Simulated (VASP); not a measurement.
# Si3P4 (Pmn2_1) in VASP: further runs

Runs on Si3P4. Level: PBE. Tasks: relaxation of cell and atoms.

All numbers are computed with VASP 6.6.1; they aren't measurements. Logs are shortened: lines on timing, memory, paths and dates and some standing lists are left out, and cuts for length are marked.

## 1. The structure

It takes space group Pmn2_1 (No. 31, orthorhombic). Conventional cell: a = 7.276 Å, b = 6.254 Å, c = 5.992 Å, α = 90.00°, β = 90.00°, γ = 90.00°. Si (site symmetry m) has 4 P at 2.26 to 2.29 Å as nearest neighbours. Si (site symmetry 1) has 4 P at 2.26 to 2.30 Å as nearest neighbours. Around P (site symmetry m) lie 3 Si at 2.28 to 2.30 Å. P (site symmetry m) is surrounded by 3 Si at 2.29 Å. P (site symmetry 1) has 3 Si at 2.26 to 2.30 Å as nearest neighbours.

The cell was built by a generator and needn't be a form met in nature.

## 2. Relaxation of cell and atoms, PBE

INCAR

```
SYSTEM = Si3P4
PREC = Accurate
ENCUT = 520
EDIFF = 1E-6
ISMEAR = 0
SIGMA = 0.03
LREAL = .False.
LASPH = .True.
NELM = 120
ALGO = Normal
ISIF = 3
LWAVE = .False.
LCHARG = .False.
GGA = PE
IBRION = 2
NSW = 90
EDIFFG = -0.01
KPAR = 8
```

KPOINTS

```
regular mesh
0
Gamma
  4 4 4
  0 0 0
```

POSCAR

```
Si3P4
1.0
    7.2760000000      0.0000000000      0.0000000000
    0.0000000000      6.2540000000      0.0000000000
    0.0000000000      0.0000000000      5.9920000000
Si P
6 8
Direct
    0.0000000000      0.1754077400      0.5095126800
    0.2489004900      0.6637352100      0.5105140200
    0.7510995100      0.6637352100      0.5105140200
    0.5000000000      0.8245922600      0.0095126800
    0.2510995100      0.3362647900      0.0105140200
    0.7489004900      0.3362647900      0.0105140200
    0.0000000000      0.8391429500      0.3619826400
    0.5000000000      0.8509753800      0.3910213600
    0.7322704800      0.3210745100      0.3928571400
    0.2677295200      0.3210745100      0.3928571400
    0.5000000000      0.1608570500      0.8619826400
    0.0000000000      0.1490246200      0.8910213600
    0.7677295200      0.6789254900      0.8928571400
    0.2322704800      0.6789254900      0.8928571400
```

Potentials or basis: VASP PAW PBE potentials, release 64 (Si, P).

On the command line:

```
cat potpaw_PBE.64/Si/POTCAR potpaw_PBE.64/P/POTCAR > POTCAR
mpirun -np 8 vasp_std > vasp.out
```

OUTCAR:

```text
SYSTEM = Si3P4
   PREC = Accurate
   ENCUT = 520
   EDIFF = 1E-6
   ISMEAR = 0
   LREAL = .False.
   LASPH = .True.
   NELM = 120
   ISIF = 3
   GGA = PE
   IBRION = 2
   NSW = 90
   EDIFFG = -0.01

 ion  position               nearest neighbor table
   1  0.000  0.175  0.510-   9 2.26  10 2.26   7 2.28  12 2.29
   2  0.249  0.664  0.511-  10 2.26   8 2.29  14 2.30   7 2.30
   3  0.751  0.664  0.511-   9 2.26   8 2.29  13 2.30   7 2.30
   4  0.500  0.825  0.010-  13 2.26  14 2.26  11 2.28   8 2.29
   5  0.251  0.336  0.011-  14 2.26  12 2.29  10 2.30  11 2.30
   6  0.749  0.336  0.011-  13 2.26  12 2.29   9 2.30  11 2.30
   7  0.000  0.839  0.362-   1 2.28   2 2.30   3 2.30
   8  0.500  0.851  0.391-   2 2.29   3 2.29   4 2.29
   9  0.732  0.321  0.393-   3 2.26   1 2.26   6 2.30
  10  0.268  0.321  0.393-   2 2.26   1 2.26   5 2.30
  11  0.500  0.161  0.862-   4 2.28   5 2.30   6 2.30
  12  0.000  0.149  0.891-   5 2.29   6 2.29   1 2.29
  13  0.768  0.679  0.893-   6 2.26   4 2.26   3 2.30
  14  0.232  0.679  0.893-   5 2.26   4 2.26   2 2.30

  LATTYP: Found a simple orthorhombic cell.
 ALAT       =     5.9920000000
 B/A-ratio  =     1.0437249666
 C/A-ratio  =     1.2142857143

  Lattice vectors:

 A1 = (   0.0000000000,   0.0000000000,  -5.9920000000)
 A2 = (   0.0000000000,   6.2540000000,   0.0000000000)
 A3 = (   7.2760000000,   0.0000000000,   0.0000000000)

Analysis of symmetry for initial positions (statically):
=====================================================================
 Subroutine PRICEL returns:
 Original cell was already a primitive cell.

 Routine SETGRP: Setting up the symmetry group for a
 simple orthorhombic supercell.

 Subroutine GETGRP returns: Found  4 space group operations
 (whereof  2 operations were pure point group operations)
 out of a pool of  8 trial point group operations.

The static configuration has the point symmetry C_1h.
 The point group associated with its full space group is C_2v.

Analysis of symmetry for dynamics (positions and initial velocities):
=====================================================================
 Subroutine PRICEL returns:
 Original cell was already a primitive cell.

 Routine SETGRP: Setting up the symmetry group for a
 simple orthorhombic supercell.

 Subroutine GETGRP returns: Found  4 space group operations
 (whereof  2 operations were pure point group operations)
 out of a pool of  8 trial point group operations.

The dynamic configuration has the point symmetry C_1h.
 The point group associated with its full space group is C_2v.

 Subroutine INISYM returns: Found  4 space group operations
 (whereof  2 operations are pure point group operations),
 and found     1 'primitive' translations

----------------------------------------------------------------------------------------

                                     Primitive cell

  volume of cell :     272.6606

  direct lattice vectors                    reciprocal lattice vectors
     7.276000000  0.000000000  0.000000000     0.137438153  0.000000000  0.000000000
     0.000000000  6.254000000  0.000000000     0.000000000  0.159897665  0.000000000
     0.000000000  0.000000000  5.992000000     0.000000000  0.000000000  0.166889186

  length of vectors
     7.276000000  6.254000000  5.992000000     0.137438153  0.159897665  0.166889186

  position of ions in fractional coordinates (direct lattice)
     0.000000000  0.175407740  0.509512680
     0.248900490  0.663735210  0.510514020
     0.751099510  0.663735210  0.510514020
     0.500000000  0.824592260  0.009512680
     0.251099510  0.336264790  0.010514020
     0.748900490  0.336264790  0.010514020
     0.000000000  0.839142950  0.361982640
     0.500000000  0.850975380  0.391021360
     0.732270480  0.321074510  0.392857140
     0.267729520  0.321074510  0.392857140
     0.500000000  0.160857050  0.861982640
     0.000000000  0.149024620  0.891021360
     0.767729520  0.678925490  0.892857140
[... 26 lines left out ...]

 Generating k-lattice:

  Cartesian coordinates                     Fractional coordinates (reciprocal lattice)
     0.034359538  0.000000000  0.000000000     0.250000000  0.000000000  0.000000000
     0.000000000  0.039974416  0.000000000     0.000000000  0.250000000  0.000000000
     0.000000000  0.000000000  0.041722296     0.000000000  0.000000000  0.250000000

  Length of vectors
     0.034359538  0.039974416  0.041722296

  Shift w.r.t. Gamma in fractional coordinates (k-lattice)
     0.000000000  0.000000000  0.000000000

 Subroutine IBZKPT returns following result:
 ===========================================

 Found     27 irreducible k-points:

 Following reciprocal coordinates:
            Coordinates               Weight
  0.000000  0.000000  0.000000      1.000000
  0.250000  0.000000  0.000000      2.000000
  0.500000  0.000000  0.000000      1.000000
  0.000000  0.250000  0.000000      2.000000
  0.250000  0.250000  0.000000      4.000000
  0.500000  0.250000  0.000000      2.000000
[... 16 lines left out ...]
  0.250000  0.250000  0.500000      4.000000
  0.500000  0.250000  0.500000      2.000000
 [... further k-points ...]
   k-points           NKPTS =     27   k-points in BZ     NKDIM =     27   number of bands    NBANDS=     40
   number of dos      NEDOS =    301   number of ions     NIONS =     14
   total plane-waves  NPLWV = 124416
   dimension x,y,z NGX =    54 NGY =   48 NGZ =   48
   dimension x,y,z NGXF=   108 NGYF=   96 NGZF=   96
   ions per type =               6   8
   NGX,Y,Z   is equivalent  to a cutoff of  12.34, 12.76, 13.32 a.u.
   NGXF,Y,Z  is equivalent  to a cutoff of  24.68, 25.52, 26.63 a.u.
 SYSTEM =  Si3P4
   PREC   = accura    normal or accurate (medium, high low for compatibility)
   ISTART =      0    job   : 0-new  1-cont  2-samecut
   ICHARG =      2    charge: 1-file 2-atom 10-const
   ISPIN  =      1    spin polarized calculation?
   LNONCOLLINEAR =      F non collinear calculations
   LSORBIT =      F    spin-orbit coupling
   LASPH  =      T    aspherical Exc in radial PAW
   ENCUT  =  520.0 eV  38.22 Ry    6.18 a.u.  13.53 11.63 11.14*2*pi/ulx,y,z
   NELM   =    120;   NELMIN=  2; NELMDL= -5     # of ELM steps
   EDIFF  = 0.1E-05   stopping-criterion for ELM
   LREAL  =      F    real-space projection
   EDIFFG = -.1E-01   stopping-criterion for IOM
   NSW    =     90    number of steps for IOM
   IBRION =      2    ionic relax: 0-MD 1-quasi-New 2-CG
   NFREE  =      1    steps in history (QN), initial steepest desc. (CG)
   ISIF   =      3    stress and relaxation
   ISYM   =      2    0-nonsym 1-usesym 2-fastsym
   POTIM  = 0.5000    time-step for ionic-motion
   TEBEG  =    0.0;   TEEND  =   0.0 temperature during run
   PSTRESS=    0.0 pullay stress
   NELECT =      64.0000    total number of electrons
   NUPDOWN=      -1.0000    fix difference up-down
   EMIN   =  10.00;   EMAX   =-10.00  energy-range for DOS
   EFERMI =   0.00;   METHOD = LEGACY
   ISMEAR =     0;   SIGMA  =   0.03  broadening in eV -4-tet -1-fermi 0-gaus
   EFERMI_NEDOS =   21; number of points for ismear=-14 and -15
   IALGO  =     38    algorithm
   IMIX   =      4    mixing-type and parameters
     AMIX     =   0.40;   BMIX     =  1.00
     AMIX_MAG =   1.60;   BMIX_MAG =  1.00
  volume/ion in A,a.u.               =      19.48       131.43
  Fermi-wavevector in a.u.,A,eV,Ry     =   1.009859  1.908357 13.875425  1.019815
  Thomas-Fermi vector in A             =   2.142813
   LORBIT       =      0    0 simple, 1 ext, 2 COOP (PROOUT), +10 PAW based schemes
   GGA     = PE    functional components
   LHFCALC =     F    Hartree Fock is set to
   AEXX    =    0.0000 exact exchange contribution
   IVDW    =     0    specifies the selected vdW correction
   LEPSILON=     F    determine dielectric tensor
   LRPA    =     F    only Hartree local field effects (RPA)
 conjugate gradient relaxation of ions
 non-spin polarized calculation
 Gauss-broadening in eV      SIGMA  =   0.03
  energy-cutoff  :      520.00
  volume of cell :      272.66
 maximum number of plane-waves:      7384
   NGX = 27   NGY = 23   NGZ = 23

--------------------------------------- Ionic step        1  -------------------------------------------

 number of electron      63.9999997 magnetization

 Free energy of the ion-electron system (eV)
  ---------------------------------------------------
  ext. energy  EPLUGINS =         0.00000000
  ---------------------------------------------------
  free energy    TOTEN  =       -77.13754604 eV

  energy without entropy =      -77.13754604  energy(sigma->0) =      -77.13754604

------------------------ aborting loop because EDIFF is reached ----------------------------------------

  FORCE on cell =-STRESS in cart. coord.  units (eV):
  Direction    XX          YY          ZZ          XY          YZ          ZX
  --------------------------------------------------------------------------------------
  -------------------------------------------------------------------------------------
  Total       -1.8884689      0.4228251     -0.0954071      0.0000000      0.0000000      0.0000000
  in kB      -11.0968075      2.4845572     -0.5606203      0.0000000      0.0000000      0.0000000
  external PRESSURE =      -3.0576235 kB  Pullay stress =       0.0000000 kB
[... 125 lines left out ...]
  FREE ENERGIE OF THE ION-ELECTRON SYSTEM (eV)
  ---------------------------------------------------
  free  energy   TOTEN  =       -77.1440382274 eV

  energy  without entropy=      -77.1440382274  energy(sigma->0) =      -77.14403823

[... ionic steps 4 to 7 ...]

--------------------------------------- Ionic step        8  -------------------------------------------

 number of electron      63.9999999 magnetization

------------------------ aborting loop because EDIFF is reached ----------------------------------------
[... 91 lines left out ...]
--------------------------------------- Ionic step       10  -------------------------------------------

 number of electron      63.9999999 magnetization

 Free energy of the ion-electron system (eV)
  ---------------------------------------------------
  ext. energy  EPLUGINS =         0.00000000
  ---------------------------------------------------
  free energy    TOTEN  =       -77.14888958 eV

  energy without entropy =      -77.14888958  energy(sigma->0) =      -77.14888958

 E-fermi :   6.2043     XC(G=0):  -9.6679

 val. band max:        6.0686852447   @ k =   0.0000   0.0000   0.0000
 cond. band min:       6.5238477164   @ k =   0.0000   0.5000   0.0000
 fundamental gap:      0.4551624718
 Fermi energy:         6.2042686885

 k-point     1 :       0.0000    0.0000    0.0000
  band No.  band energies     occupation
      1      -7.7468      2.00000
      2      -5.9312      2.00000
      3      -5.8558      2.00000
      4      -5.7040      2.00000
      5      -4.7812      2.00000
      6      -4.3239      2.00000
[... 1021 lines left out ...]
     39       8.8658      0.00000
     40       8.8658      0.00000

 [... further k-points ...]
[... 5 lines left out ...]
  --------------------------------------------------------------------------------------
  -------------------------------------------------------------------------------------
  Total       -0.0035881     -0.0374801     -0.0084862      0.0000000      0.0000000      0.0000000
  in kB       -0.0212265     -0.2217248     -0.0502025      0.0000000      0.0000000      0.0000000
  external PRESSURE =      -0.0977179 kB  Pullay stress =       0.0000000 kB
[... 29 lines left out ...]
  FREE ENERGIE OF THE ION-ELECTRON SYSTEM (eV)
  ---------------------------------------------------
  free  energy   TOTEN  =       -77.1488895762 eV

  energy  without entropy=      -77.1488895762  energy(sigma->0) =      -77.14888958

 reached required accuracy - stopping structural energy minimisation
```

Run time: 4.3 min. Hardware: 8 MPI ranks of Intel Xeon Platinum 8259CL at 2.50GHz (Skylake/Cascade Lake), shared host; peak memory 0.53 GiB.

What came out:

```yaml
Free_energy: -77.1489 eV
Relaxed_volume: 19.35 Å³/atom
Relaxed_cell: a = 7.211 Å, b = 6.271 Å, c = 5.989 Å, α = 90.00°, β = 90.00°, γ = 90.00°
Space_group_after_relaxing_to_0.05_Å: Pmn2_1 (No. 31)
Energy_gained_by_relaxing: 0.8 meV/atom
Ionic_steps: 10
Pressure_after_relaxing: 0.0 GPa
Largest_force_after_relaxing: 0.007 eV/Å
Band_gap_on_the_k_mesh: 0.46 eV, indirect (least direct gap 0.71 eV)
```

Forces on the atoms (eV/Å):
```
Si   0.000 -0.003  0.000
Si  -0.001 -0.001  0.001
Si   0.001 -0.001  0.001
Si   0.000  0.003  0.000
Si   0.001  0.001  0.001
Si  -0.001  0.001  0.001
P    0.000  0.004 -0.004
P    0.000 -0.004 -0.006
P    0.001 -0.002  0.004
P   -0.001 -0.002  0.004
P    0.000 -0.004 -0.004
P    0.000  0.004 -0.006
P   -0.001  0.002  0.004
P    0.001  0.002  0.004
```

Step by step:
```csv
step,energy change (eV),largest force (eV/Å),pressure (GPa),volume (Å³)
1,0.0000,0.0589,-0.31,272.66
2,-0.0064,0.1317,0.12,271.19
3,-0.0065,0.1229,0.08,271.31
4,-0.0097,0.0732,0.02,271.24
5,-0.0105,0.0512,-0.04,271.18
6,-0.0111,0.0231,-0.01,270.96
7,-0.0111,0.0232,0.00,270.94
8,-0.0113,0.0148,0.00,270.83
9,-0.0113,0.0145,0.00,270.84
10,-0.0113,0.0072,-0.01,270.83
```

Final structure:
```cif
data_structure
_symmetry_space_group_name_H-M 'P 1'
_symmetry_Int_Tables_number 1
_cell_length_a 7.2111
_cell_length_b 6.2712
_cell_length_c 5.9889
_cell_angle_alpha 90.000
_cell_angle_beta 90.000
_cell_angle_gamma 90.000
_cell_volume 270.83
loop_
_atom_site_label
_atom_site_type_symbol
_atom_site_fract_x
_atom_site_fract_y
_atom_site_fract_z
_atom_site_occupancy
Si1 Si 0.00000 0.17589 0.50889 1
Si2 Si 0.24845 0.66307 0.51092 1
Si3 Si 0.75155 0.66307 0.51092 1
Si4 Si 0.50000 0.82411 0.00889 1
Si5 Si 0.25155 0.33693 0.01092 1
Si6 Si 0.74845 0.33693 0.01092 1
P1 P 0.00000 0.83960 0.36099 1
P2 P 0.50000 0.85051 0.39071 1
P3 P 0.72971 0.32091 0.39341 1
P4 P 0.27029 0.32091 0.39341 1
P5 P 0.50000 0.16040 0.86099 1
P6 P 0.00000 0.14949 0.89071 1
P7 P 0.77029 0.67909 0.89341 1
P8 P 0.22971 0.67909 0.89341 1
```

## 3. Relaxation of cell and atoms, PBE

This run uses another cell than the first one, of 19.35 Å³/atom, 0.993 times its volume.

INCAR, as its differences from that of step 2:

```diff
@@ -3,3 +3,3 @@
 ENCUT = 520
-EDIFF = 1E-6
+EDIFF = 1E-7
 ISMEAR = 0
@@ -15,4 +15,5 @@
 IBRION = 2
-NSW = 90
-EDIFFG = -0.01
+NSW = 60
+EDIFFG = -0.005
+POTIM = 0.3
 KPAR = 8
```

KPOINTS is that of step 2.

POSCAR

```
Si3P4                                   
1.0
    7.2110859221      0.0000000000      0.0000000000
    0.0000000000      6.2712037708      0.0000000000
    0.0000000000      0.0000000000      5.9888838981
  Si              P             
     6     8
Direct
     0.0000000000000000    0.1758931953100000    0.5088905493566035
     0.2484499328341074    0.6630728341070844    0.5109162359757055
     0.7515500671658925    0.6630728341070844    0.5109162359757055
     0.5000000000000000    0.8241068046900002    0.0088905493566036
     0.2515500671658927    0.3369271658929155    0.0109162359757054
     0.7484499328341075    0.3369271658929155    0.0109162359757054
     0.0000000000000000    0.8396006703715228    0.3609946653253191
     0.5000000000000000    0.8505139742177313    0.3907114212784618
     0.7297147527752063    0.3209130361638134    0.3934149460441035
     0.2702852472247939    0.3209130361638134    0.3934149460441035
     0.5000000000000000    0.1603993296284772    0.8609946653253192
     0.0000000000000000    0.1494860257822687    0.8907114212784618
     0.7702852472247937    0.6790869638361866    0.8934149460441037
     0.2297147527752062    0.6790869638361866    0.8934149460441037
```

Potentials or basis: VASP PAW PBE potentials, release 64 (Si, P).

On the command line:

```
cat potpaw_PBE.64/Si/POTCAR potpaw_PBE.64/P/POTCAR > POTCAR
mpirun -np 8 vasp_std > vasp.out
```

Wall time 85 s (8 MPI ranks of Intel Xeon Platinum 8259CL at 2.50GHz (Skylake/Cascade Lake), shared host); peak memory 0.5 GiB.

It converged, with:

```
Free energy                  : -77.1486 eV
Energy gained by relaxing    : 0.0 meV/atom
Ionic steps                  : 2
Pressure after relaxing      : 0.0 GPa
Largest force after relaxing : 0.005 eV/Å
Band gap on the k mesh       : 0.46 eV, indirect (least direct gap 0.71 eV)
```

Forces in eV/Å, atoms in the order of the input:
```
Si   0.000 -0.002  0.000
Si  -0.001  0.000  0.001
Si   0.001  0.000  0.001
Si   0.000  0.002  0.000
Si   0.001  0.000  0.001
Si  -0.001  0.000  0.001
P    0.000  0.002 -0.003
P    0.000 -0.003 -0.004
P    0.001 -0.002  0.003
P   -0.001 -0.002  0.003
P    0.000 -0.002 -0.003
P    0.000  0.003 -0.004
P   -0.001  0.002  0.003
P    0.001  0.002  0.003
```

Final structure:
```
CELL_PARAMETERS angstrom
7.21101 0.00000 0.00000
0.00000 6.27079 0.00000
0.00000 0.00000 5.98878
ATOMIC_POSITIONS crystal
Si 0.00000 0.17588 0.50889
Si 0.24845 0.66307 0.51092
Si 0.75155 0.66307 0.51092
Si 0.50000 0.82412 0.00889
Si 0.25155 0.33693 0.01092
Si 0.74845 0.33693 0.01092
P 0.00000 0.83962 0.36098
P 0.50000 0.85050 0.39068
P 0.72972 0.32091 0.39343
P 0.27028 0.32091 0.39343
P 0.50000 0.16038 0.86098
P 0.00000 0.14950 0.89068
P 0.77028 0.67909 0.89343
P 0.22972 0.67909 0.89343
```

Levels at points of the mesh, in eV from the valence-band top:
| k point | band 29 | band 30 | band 31 | band 32 | band 33 | band 34 | band 35 | band 36 |
| --- | --- | --- | --- | --- | --- | --- | --- | --- |
| (0.00, 0.00, 0.00) | -0.53 | -0.30 | -0.11 | 0.00 | 0.71 | 1.33 | 1.44 | 1.86 |
| (0.50, 0.00, 0.00) | -0.97 | -0.97 | -0.63 | -0.63 | 1.19 | 1.19 | 2.54 | 2.54 |
| (0.00, 0.50, 0.00) | -0.96 | -0.84 | -0.39 | -0.36 | 0.46 | 0.68 | 1.28 | 2.09 |
| (0.50, 0.50, 0.00) | -1.22 | -1.22 | -1.07 | -1.07 | 1.81 | 1.81 | 2.26 | 2.26 |
| (0.00, 0.00, 0.50) | -0.79 | -0.79 | -0.46 | -0.46 | 1.06 | 1.06 | 1.70 | 1.70 |
| (0.50, 0.00, 0.50) | -1.29 | -1.29 | -1.02 | -1.02 | 1.44 | 1.44 | 2.10 | 2.10 |
| (0.00, 0.50, 0.50) | -1.39 | -1.39 | -0.76 | -0.76 | 0.93 | 0.93 | 1.26 | 1.26 |
| (0.50, 0.50, 0.50) | -1.62 | -1.62 | -1.56 | -1.56 | 1.88 | 1.88 | 2.20 | 2.20 |

A k mesh can miss the band edges. A hybrid or GW would open this gap; PBE tends to underestimate it.
